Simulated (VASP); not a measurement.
# MgBe3 (Pm-3m) in VASP: a series of runs

MgBe3 is run at these levels: PBEsol; tasks: single point.

Program: VASP 6.6.1. These are calculated values, not measurements. Logs are shortened: lines on timing, memory, paths and dates and some standing lists are left out, and cuts for length are marked.

## 1. The cell of the first run

The structure is cubic, space group Pm-3m (No. 221). The conventional cell has a = 3.558 Å, b = 3.558 Å, c = 3.558 Å, α = 90.00°, β = 90.00°, γ = 90.00°. Within 3.3 Å of Mg (site symmetry m-3m) lie 12 Be at 2.52 Å. Within 3.3 Å of Be (site symmetry 4/mmm) lie 4 Mg at 2.52 Å and 8 Be at 2.52 Å.

## 2. Single point, PBEsol

Contents of INCAR:

```
ALGO = Normal ; EDIFF = 1E-7
ENCUT = 520 ; GGA = PS
ISIF = 2 ; ISMEAR = -1
LASPH = True ; LCHARG = False
LREAL = False ; LWAVE = False
NBANDS = 12 ; NELM = 80
PREC = Accurate ; SIGMA = 0.05
```

Contents of KPOINTS:

```
k-points
0
Gamma
  6 6 6
```

Contents of POSCAR:

```
MgBe3
1.0
    3.5581867923      0.0000000000      0.0000000000
    0.0000000000      3.5581867923      0.0000000000
    0.0000000000      0.0000000000      3.5581867923
Mg Be
1 3
Direct
    0.0000000000      0.0000000000      0.0000000000
    0.0000000000      0.5000000000      0.5000000000
    0.5000000000      0.0000000000      0.5000000000
    0.5000000000      0.5000000000      0.0000000000
```

Potentials or basis: VASP PAW PBE potentials, release 64 (Mg, Be).

Started as:

```
> cat potpaw_PBE.64/Mg/POTCAR potpaw_PBE.64/Be/POTCAR > POTCAR
> mpirun -np 1 vasp_std > vasp.out
```

OUTCAR:

```text
EDIFF = 1E-7
   ENCUT = 520
   GGA = PS
   ISIF = 2
   ISMEAR = -1
   LASPH = True
   LREAL = False
   NELM = 80
   PREC = Accurate

 ion  position               nearest neighbor table
   1  0.000  0.000  0.000-   2 2.52   3 2.52   4 2.52   2 2.52   3 2.52   2 2.52   4 2.52   2 2.52
                             3 2.52   4 2.52   3 2.52   4 2.52
   2  0.000  0.500  0.500-   1 2.52   1 2.52   1 2.52   1 2.52
   3  0.500  0.000  0.500-   1 2.52   1 2.52   1 2.52   1 2.52
   4  0.500  0.500  0.000-   1 2.52   1 2.52   1 2.52   1 2.52

  LATTYP: Found a simple cubic cell.
 ALAT       =     3.5581867923

  Lattice vectors:

 A1 = (   3.5581867923,   0.0000000000,   0.0000000000)
 A2 = (   0.0000000000,   3.5581867923,   0.0000000000)
 A3 = (   0.0000000000,   0.0000000000,   3.5581867923)

Analysis of symmetry for initial positions (statically):
=====================================================================
 Subroutine PRICEL returns:
 Original cell was already a primitive cell.

 Routine SETGRP: Setting up the symmetry group for a
 simple cubic supercell.

 Subroutine GETGRP returns: Found 48 space group operations
 (whereof 48 operations were pure point group operations)
 out of a pool of 48 trial point group operations.

The static configuration has the point symmetry O_h .

Analysis of symmetry for dynamics (positions and initial velocities):
=====================================================================
 Subroutine PRICEL returns:
 Original cell was already a primitive cell.

 Routine SETGRP: Setting up the symmetry group for a
 simple cubic supercell.

 Subroutine GETGRP returns: Found 48 space group operations
 (whereof 48 operations were pure point group operations)
 out of a pool of 48 trial point group operations.

The dynamic configuration has the point symmetry O_h .

 Subroutine INISYM returns: Found 48 space group operations
 (whereof 48 operations are pure point group operations),
 and found     1 'primitive' translations

----------------------------------------------------------------------------------------

                                     Primitive cell

  volume of cell :      45.0491

  direct lattice vectors                    reciprocal lattice vectors
     3.558186792  0.000000000  0.000000000     0.281042019  0.000000000  0.000000000
     0.000000000  3.558186792  0.000000000     0.000000000  0.281042019  0.000000000
     0.000000000  0.000000000  3.558186792     0.000000000  0.000000000  0.281042019

  length of vectors
     3.558186792  3.558186792  3.558186792     0.281042019  0.281042019  0.281042019

  position of ions in fractional coordinates (direct lattice)
     0.000000000  0.000000000  0.000000000
     0.000000000  0.500000000  0.500000000
     0.500000000  0.000000000  0.500000000
     0.500000000  0.500000000  0.000000000

  ion indices of the primitive-cell ions
   primitive index   ion index
                 1           1
                 2           2
                 3           3
                 4           4

----------------------------------------------------------------------------------------

 KPOINTS: k-points

Automatic generation of k-mesh.
 Grid dimensions read from file:
 generate k-points for:    6    6    6

 Generating k-lattice:

  Cartesian coordinates                     Fractional coordinates (reciprocal lattice)
     0.046840336  0.000000000  0.000000000     0.166666667  0.000000000  0.000000000
     0.000000000  0.046840336  0.000000000     0.000000000  0.166666667  0.000000000
     0.000000000  0.000000000  0.046840336     0.000000000  0.000000000  0.166666667

  Length of vectors
     0.046840336  0.046840336  0.046840336

  Shift w.r.t. Gamma in fractional coordinates (k-lattice)
     0.000000000  0.000000000  0.000000000

 Subroutine IBZKPT returns following result:
 ===========================================

 Found     20 irreducible k-points:

 Following reciprocal coordinates:
            Coordinates               Weight
  0.000000  0.000000  0.000000      1.000000
  0.166667  0.000000  0.000000      6.000000
  0.333333  0.000000  0.000000      6.000000
  0.500000  0.000000  0.000000      3.000000
  0.166667  0.166667  0.000000     12.000000
  0.333333  0.166667  0.000000     24.000000
[... 12 lines left out ...]
  0.500000  0.500000  0.333333      6.000000
  0.500000  0.500000  0.500000      1.000000
   k-points           NKPTS =     20   k-points in BZ     NKDIM =     20   number of bands    NBANDS=     12
   number of dos      NEDOS =    301   number of ions     NIONS =      4
   total plane-waves  NPLWV =  21952
   dimension x,y,z NGX =    28 NGY =   28 NGZ =   28
   dimension x,y,z NGXF=    56 NGYF=   56 NGZF=   56
   ions per type =               1   3
   NGX,Y,Z   is equivalent  to a cutoff of  13.08, 13.08, 13.08 a.u.
   NGXF,Y,Z  is equivalent  to a cutoff of  26.16, 26.16, 26.16 a.u.
 SYSTEM =  unknown system
   PREC   = accura    normal or accurate (medium, high low for compatibility)
   ISTART =      0    job   : 0-new  1-cont  2-samecut
   ICHARG =      2    charge: 1-file 2-atom 10-const
   ISPIN  =      1    spin polarized calculation?
   LNONCOLLINEAR =      F non collinear calculations
   LSORBIT =      F    spin-orbit coupling
   LASPH  =      T    aspherical Exc in radial PAW
   ENCUT  =  520.0 eV  38.22 Ry    6.18 a.u.   6.62  6.62  6.62*2*pi/ulx,y,z
   NELM   =     80;   NELMIN=  2; NELMDL= -5     # of ELM steps
   EDIFF  = 0.1E-06   stopping-criterion for ELM
   LREAL  =      F    real-space projection
   EDIFFG = 0.1E-05   stopping-criterion for IOM
   NSW    =      0    number of steps for IOM
   IBRION =     -1    ionic relax: 0-MD 1-quasi-New 2-CG
   NFREE  =      0    steps in history (QN), initial steepest desc. (CG)
   ISIF   =      2    stress and relaxation
   ISYM   =      2    0-nonsym 1-usesym 2-fastsym
   POTIM  = 0.5000    time-step for ionic-motion
   TEBEG  =    0.0;   TEEND  =   0.0 temperature during run
   PSTRESS=    0.0 pullay stress
   NELECT =       8.0000    total number of electrons
   NUPDOWN=      -1.0000    fix difference up-down
   EMIN   =  10.00;   EMAX   =-10.00  energy-range for DOS
   EFERMI =   0.00;   METHOD = LEGACY
   ISMEAR =    -1;   SIGMA  =   0.05  broadening in eV -4-tet -1-fermi 0-gaus
   EFERMI_NEDOS =   21; number of points for ismear=-14 and -15
   IALGO  =     38    algorithm
   IMIX   =      4    mixing-type and parameters
     AMIX     =   0.40;   BMIX     =  1.00
     AMIX_MAG =   1.60;   BMIX_MAG =  1.00
  volume/ion in A,a.u.               =      11.26        76.00
  Fermi-wavevector in a.u.,A,eV,Ry     =   0.920187  1.738901 11.520653  0.846744
  Thomas-Fermi vector in A             =   2.045464
   LORBIT       =      0    0 simple, 1 ext, 2 COOP (PROOUT), +10 PAW based schemes
   GGA     = PS    functional components
   LHFCALC =     F    Hartree Fock is set to
   AEXX    =    0.0000 exact exchange contribution
   IVDW    =     0    specifies the selected vdW correction
   LEPSILON=     F    determine dielectric tensor
   LRPA    =     F    only Hartree local field effects (RPA)
 non-spin polarized calculation
  energy-cutoff  :      520.00
  volume of cell :       45.05
 maximum number of plane-waves:      1233
 NGX is ok and might be reduce to    28
   NGX = 13   NGY = 13   NGZ = 13

 number of electron       8.0000000 magnetization

 Free energy of the ion-electron system (eV)
  ---------------------------------------------------
  ext. energy  EPLUGINS =         0.00000000
  ---------------------------------------------------
  free energy    TOTEN  =       -11.95169074 eV

  energy without entropy =      -11.93722154  energy(sigma->0) =      -11.94445614

 E-fermi :   5.0749     XC(G=0):  -9.9104

 val. band max:        5.0563694447   @ k =   0.5000   0.5000   0.3333
 cond. band min:       5.1057813428   @ k =   0.5000   0.5000   0.3333
 fundamental gap:      0.0494118981
 Fermi energy:         5.0749032948

 k-point     1 :       0.0000    0.0000    0.0000
  band No.  band energies     occupation
      1      -4.5213      2.00000
      2       3.7736      2.00000
      3       3.7736      2.00000
      4       3.7736      2.00000
      5       7.0453      0.00000
      6       7.0453      0.00000
      7       9.3285      0.00000
      8      12.1977      0.00000
      9      12.1977      0.00000
     10      12.1977      0.00000
     11      14.9840      0.00000
     12      14.9840      0.00000

 k-point     2 :       0.1667    0.0000    0.0000
  band No.  band energies     occupation
      1      -4.2432      2.00000
      2       2.1175      2.00000
      3       4.0605      2.00000
      4       4.0605      2.00000
      5       7.0605      0.00000
      6       8.0769      0.00000
      7      10.6564      0.00000
      8      10.9292      0.00000
      9      10.9292      0.00000
     10      11.9599      0.00000
     11      14.3180      0.00000
     12      14.3180      0.00000

 k-point     3 :       0.3333    0.0000    0.0000
  band No.  band energies     occupation
      1      -3.4125      2.00000
      2      -0.1580      2.00000
      3       4.8924      1.94930
      4       4.8924      1.94930
      5       7.0928      0.00000
      6       8.6746      0.00000
      7       8.6746      0.00000
      8       8.7153      0.00000
      9      11.5390      0.00000
     10      13.6352      0.00000
     11      14.4143      0.00000
     12      14.5880      0.00000
[... 226 lines left out ...]
 k-point    19 :       0.5000    0.5000    0.3333
  band No.  band energies     occupation
      1       0.9256      2.00000
      2       1.2989      2.00000
      3       1.2989      2.00000
      4       1.3767      2.00000
      5       5.0564      1.18325
      6       5.0564      1.18325
      7       5.1058      0.70067
      8       7.5917      0.00000
      9      16.4217      0.00000
     10      16.4217      0.00000
     11      16.5858      0.00000
     12      17.1473      0.00000

 k-point    20 :       0.5000    0.5000    0.5000
  band No.  band energies     occupation
      1       1.4388      2.00000
      2       1.8060      2.00000
      3       1.8060      2.00000
      4       1.8060      2.00000
      5       4.0834      2.00000
      6       4.0834      2.00000
      7       4.0834      2.00000
      8       6.5721      0.00000
      9      17.4024      0.00000
     10      17.4024      0.00000
     11      17.4024      0.00000
     12      17.8105      0.00000

------------------------ aborting loop because EDIFF is reached ----------------------------------------

  FORCE on cell =-STRESS in cart. coord.  units (eV):
  Direction    XX          YY          ZZ          XY          YZ          ZX
  --------------------------------------------------------------------------------------
  -------------------------------------------------------------------------------------
  Total        0.0659918      0.0659918      0.0659918      0.0000000     -0.0000000     -0.0000000
  in kB        2.3470073      2.3470073      2.3470073      0.0000000     -0.0000000     -0.0000000
  external PRESSURE =       2.3470073 kB  Pullay stress =       0.0000000 kB

 VOLUME and BASIS-vectors are now :
 -----------------------------------------------------------------------------
  energy-cutoff  :      520.00
  volume of cell :       45.05
      direct lattice vectors                 reciprocal lattice vectors
     3.558186792  0.000000000  0.000000000     0.281042019  0.000000000  0.000000000
     0.000000000  3.558186792  0.000000000     0.000000000  0.281042019  0.000000000
     0.000000000  0.000000000  3.558186792     0.000000000  0.000000000  0.281042019

 POSITION                                       TOTAL-FORCE (eV/Angst)
 -----------------------------------------------------------------------------------
      0.00000      0.00000      0.00000         0.000000      0.000000      0.000000
      0.00000      1.77909      1.77909         0.000000      0.000000      0.000000
      1.77909      0.00000      1.77909         0.000000      0.000000      0.000000
      1.77909      1.77909      0.00000         0.000000      0.000000      0.000000
 -----------------------------------------------------------------------------------
    total drift:                               -0.000000      0.000000      0.000000

  FREE ENERGIE OF THE ION-ELECTRON SYSTEM (eV)
  ---------------------------------------------------
  free  energy   TOTEN  =       -11.9516907379 eV

  energy  without entropy=      -11.9372215356  energy(sigma->0) =      -11.94445614
```

It took 17 s on 1 thread of Intel Xeon Platinum 8375C at 2.90GHz (Ice Lake), shared host; peak memory 0.15 GiB.

Results:

```
Free energy            : -11.9517 eV
Pressure               : 0.2 GPa
Band gap on the k mesh : zero (band 4 reaches 5.79 eV, above the bottom of band 5 at 4.08 eV)
```

Caveat: the PAW data sets were made with another functional, which shifts forces and pressure a little.

## 3. Single point, PBEsol

This run uses another cell than the first one, of 11.04 Å³/atom, 0.980 times its volume.

Contents of INCAR:

```
SYSTEM = MgBe3
PREC     = Accurate       ! precision mode
ENCUT    = 520            ! plane-wave cutoff, eV
EDIFF    = 1E-7           ! SCF threshold, eV
ISMEAR   = -1             ! smearing method
SIGMA    = 0.05           ! smearing width, eV
LREAL    = .FALSE.        ! projectors in reciprocal space
LASPH    = .TRUE.         ! aspherical terms in the spheres
NELM     = 100            ! most SCF steps
ALGO     = Normal         ! electronic algorithm
ISIF     = 2              ! what is computed and relaxed
LWAVE    = .FALSE.        ! write WAVECAR
LCHARG   = .FALSE.        ! write CHGCAR
GGA      = PS             ! functional
NBANDS   = 12             ! bands
```

Contents of KPOINTS:

```
Automatic mesh
0
G
  7 7 7
  0 0 0
```

Contents of POSCAR:

```
MgBe3
1.0
    3.5343056245      0.0000000000      0.0000000000
    0.0000000000      3.5343056245      0.0000000000
    0.0000000000      0.0000000000      3.5343056245
Mg Be
1 3
Direct
    0.0000000000      0.0000000000      0.0000000000
    0.0000000000      0.5000000000      0.5000000000
    0.5000000000      0.0000000000      0.5000000000
    0.5000000000      0.5000000000      0.0000000000
```

Potentials or basis: VASP PAW PBE potentials, release 64 (Mg, Be).

Started as:

```
> cat potpaw_PBE.64/Mg/POTCAR potpaw_PBE.64/Be/POTCAR > POTCAR
> mpirun -np 1 vasp_std > vasp.out
```

Run time: 13 s. Hardware: 1 thread of Intel Xeon Platinum 8375C at 2.90GHz (Ice Lake), shared host; peak memory 0.16 GiB.

The run converged. Its results:

* Free energy: -11.9678 eV
* Pressure: 2.2 GPa
* Band gap on the k mesh: zero (band 4 reaches 5.66 eV, above the bottom of band 5 at 4.53 eV)

Levels at points of the mesh, in eV from the Fermi level:
| k point | band 1 | band 2 | band 3 | band 4 | band 5 | band 6 | band 7 | band 8 |
| --- | --- | --- | --- | --- | --- | --- | --- | --- |
| (0.00, 0.00, 0.00) | -9.53 | -1.15 | -1.15 | -1.15 | 2.17 | 2.17 | 4.50 | 7.39 |

Caveat: the PAW data sets were made with another functional, which shifts forces and pressure a little.

## 4. Single point, PBEsol

Contents of INCAR:

```
PREC = Accurate
ENCUT = 520
EDIFF = 1E-7
ISMEAR = -1
SIGMA = 0.05
LREAL = F
LASPH = T
NELM = 100
ALGO = Normal
ISIF = 2
LWAVE = F
LCHARG = F
GGA = PS
NBANDS = 12
```

Contents of KPOINTS:

```
Automatic mesh
0
Gamma
  7 7 7
```

Contents of POSCAR:

```
MgBe3
1.0
    3.5581867923      0.0000000000      0.0000000000
    0.0000000000      3.5581867923      0.0000000000
    0.0000000000      0.0000000000      3.5581867923
Mg Be
1 3
Direct
    0.0000000000      0.0000000000      0.0000000000
    0.0000000000      0.5000000000      0.5000000000
    0.5000000000      0.0000000000      0.5000000000
    0.5000000000      0.5000000000      0.0000000000
```

Started as:

```
> cat potpaw_PBE.64/Mg/POTCAR potpaw_PBE.64/Be/POTCAR > POTCAR
> mpirun -np 1 vasp_std > vasp.out
```

It took 18 s on 1 thread of Intel Xeon Platinum 8375C at 2.90GHz (Ice Lake), shared host; peak memory 0.15 GiB.

Results (log left out):

- Free energy: -11.9753 eV
- Pressure: 0.5 GPa
- Band gap on the k mesh: zero (band 4 reaches 5.53 eV, above the bottom of band 5 at 4.36 eV)

Levels at points of the mesh, in eV from the Fermi level:
| k point | band 1 | band 2 | band 3 | band 4 | band 5 | band 6 | band 7 | band 8 |
| --- | --- | --- | --- | --- | --- | --- | --- | --- |
| (0.00, 0.00, 0.00) | -9.42 | -1.12 | -1.12 | -1.12 | 2.14 | 2.14 | 4.44 | 7.30 |

Caveat: the PAW data sets were made with another functional, which shifts forces and pressure a little.

## 5. Summary

| cell | k mesh | gap on the mesh (eV) | pressure (GPa) |
| --- | --- | --- | --- |
| a = 3.558 Å, 4 atoms | 6 × 6 × 6 | none | 0.2 |
| a = 3.534 Å, 4 atoms | 7 × 7 × 7 | none | 2.2 |
| a = 3.558 Å, 4 atoms | 7 × 7 × 7 | none | 0.5 |

Alike in all rows: task single point; level PBEsol; potentials or basis VASP PAW PBE potentials, release 64 (Mg, Be); no spin polarisation; cutoff (eV) 520; smearing fermi-dirac 0.05 eV.

Caveats: the PAW data sets were made with another functional, which shifts forces and pressure a little.

Total energies depend on the potentials used, so only differences within one code and one set of settings carry meaning.
